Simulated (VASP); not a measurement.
These are PBE GGA, VASP's PBE PAW potentials (set 64) (plane waves; VASP) values.

A VASP calculation is set up with these files.

**KPOINTS**
```
Automatic mesh
0
Gamma
1 1 1
0 0 0
```

File POSCAR:
```
Sn32S64
14.7921570
  0.9999999906   0.0000000000   0.0000000000
 -0.4999999953   0.8660254503   0.0000000000
  0.0000000000   0.0000000000   0.9154225447
Sn S
32 64
Cartesian
  0.0000000000   0.0000000000   0.0000000000
  0.0000000000   0.0000000000   0.4577112724
 -0.1249999988   0.2165063626   0.0000000000
 -0.1249999988   0.2165063626   0.4577112724
 -0.2499999976   0.4330127252   0.0000000000
 -0.2499999976   0.4330127252   0.4577112724
 -0.3749999965   0.6495190877   0.0000000000
 -0.3749999965   0.6495190877   0.4577112724
  0.2499999976   0.0000000000   0.0000000000
  0.2499999976   0.0000000000   0.4577112724
  0.1249999988   0.2165063626   0.0000000000
  0.1249999988   0.2165063626   0.4577112724
  0.0000000000   0.4330127252   0.0000000000
  0.0000000000   0.4330127252   0.4577112724
 -0.1249999988   0.6495190877   0.0000000000
 -0.1249999988   0.6495190877   0.4577112724
  0.4999999953   0.0000000000   0.0000000000
  0.4999999953   0.0000000000   0.4577112724
  0.3749999965   0.2165063626   0.0000000000
  0.3749999965   0.2165063626   0.4577112724
  0.2499999977   0.4330127252   0.0000000000
  0.2499999977   0.4330127252   0.4577112724
  0.1249999988   0.6495190877   0.0000000000
  0.1249999988   0.6495190877   0.4577112724
  0.7499999929   0.0000000000   0.0000000000
  0.7499999929   0.0000000000   0.4577112724
  0.6249999941   0.2165063626   0.0000000000
  0.6249999941   0.2165063626   0.4577112724
  0.4999999953   0.4330127252   0.0000000000
  0.4999999953   0.4330127252   0.4577112724
  0.3749999965   0.6495190877   0.0000000000
  0.3749999965   0.6495190877   0.4577112724
 -0.0000005000   0.1443378637   0.0998351534
  0.1250004988   0.0721684989   0.3578761189
 -0.0000005000   0.1443378637   0.5575464258
  0.1250004988   0.0721684989   0.8155873913
 -0.1250004988   0.3608442263   0.0998351534
  0.0000005000   0.2886748614   0.3578761189
 -0.1250004988   0.3608442263   0.5575464258
  0.0000005000   0.2886748614   0.8155873913
 -0.2500004976   0.5773505889   0.0998351534
 -0.1249994988   0.5051812240   0.3578761189
 -0.2500004976   0.5773505889   0.5575464258
 -0.1249994988   0.5051812240   0.8155873913
 -0.3750004964   0.7938569515   0.0998351534
 -0.2499994976   0.7216875866   0.3578761189
 -0.3750004964   0.7938569515   0.5575464258
 -0.2499994976   0.7216875866   0.8155873913
  0.2499994977   0.1443378637   0.0998351534
  0.3750004965   0.0721684989   0.3578761189
  0.2499994977   0.1443378637   0.5575464258
  0.3750004965   0.0721684989   0.8155873913
  0.1249994988   0.3608442263   0.0998351534
  0.2500004977   0.2886748614   0.3578761189
  0.1249994988   0.3608442263   0.5575464258
  0.2500004977   0.2886748614   0.8155873913
 -0.0000005000   0.5773505889   0.0998351534
  0.1250004988   0.5051812240   0.3578761189
 -0.0000005000   0.5773505889   0.5575464258
  0.1250004988   0.5051812240   0.8155873913
 -0.1250004988   0.7938569515   0.0998351534
  0.0000005000   0.7216875866   0.3578761189
 -0.1250004988   0.7938569515   0.5575464258
  0.0000005000   0.7216875866   0.8155873913
  0.4999994953   0.1443378637   0.0998351534
  0.6250004941   0.0721684989   0.3578761189
  0.4999994953   0.1443378637   0.5575464258
  0.6250004941   0.0721684989   0.8155873913
  0.3749994965   0.3608442263   0.0998351534
  0.5000004953   0.2886748614   0.3578761189
  0.3749994965   0.3608442263   0.5575464258
  0.5000004953   0.2886748614   0.8155873913
  0.2499994977   0.5773505889   0.0998351534
  0.3750004965   0.5051812240   0.3578761189
  0.2499994977   0.5773505889   0.5575464258
  0.3750004965   0.5051812240   0.8155873913
  0.1249994988   0.7938569515   0.0998351534
  0.2500004977   0.7216875866   0.3578761189
  0.1249994988   0.7938569515   0.5575464258
  0.2500004977   0.7216875866   0.8155873913
  0.7499994929   0.1443378637   0.0998351534
  0.8750004918   0.0721684989   0.3578761189
  0.7499994929   0.1443378637   0.5575464258
  0.8750004918   0.0721684989   0.8155873913
  0.6249994941   0.3608442263   0.0998351534
  0.7500004930   0.2886748614   0.3578761189
  0.6249994941   0.3608442263   0.5575464258
  0.7500004930   0.2886748614   0.8155873913
  0.4999994953   0.5773505889   0.0998351534
  0.6250004941   0.5051812240   0.3578761189
  0.4999994953   0.5773505889   0.5575464258
  0.6250004941   0.5051812240   0.8155873913
  0.3749994965   0.7938569515   0.0998351534
  0.5000004953   0.7216875866   0.3578761189
  0.3749994965   0.7938569515   0.5575464258
  0.5000004953   0.7216875866   0.8155873913
```

**INCAR**
```
SYSTEM = Sn32S64
PREC = Normal; ENCUT = 400; LREAL = Auto
LASPH = T; SYMPREC = 1E-4
EDIFF = 1E-6; NELM = 100; NELMIN = 4
ALGO = Fast; LMAXMIX = 4
ISMEAR = 0; SIGMA = 0.05
GGA = PE
LWAVE = F; LCHARG = F; LORBIT = 11
LVHAR = T
```

POTCAR, in this order: Sn S (PBE.64 set). Program: vasp_gam. Read from the step before: WAVECAR.

### Question
What will the output report for the largest plane-wave count, number of space-group operations, FFT grid (NGX, NGY, NGZ)?

### Answer

```json
{
  "largest_plane_wave_count": "23303",
  "number_of_space_group_operations": "12",
  "FFT grid (NGX, NGY, NGZ)": "72 × 72 × 70"
}
```

The cell is a supercell of layered SnS2 (P-3m1).
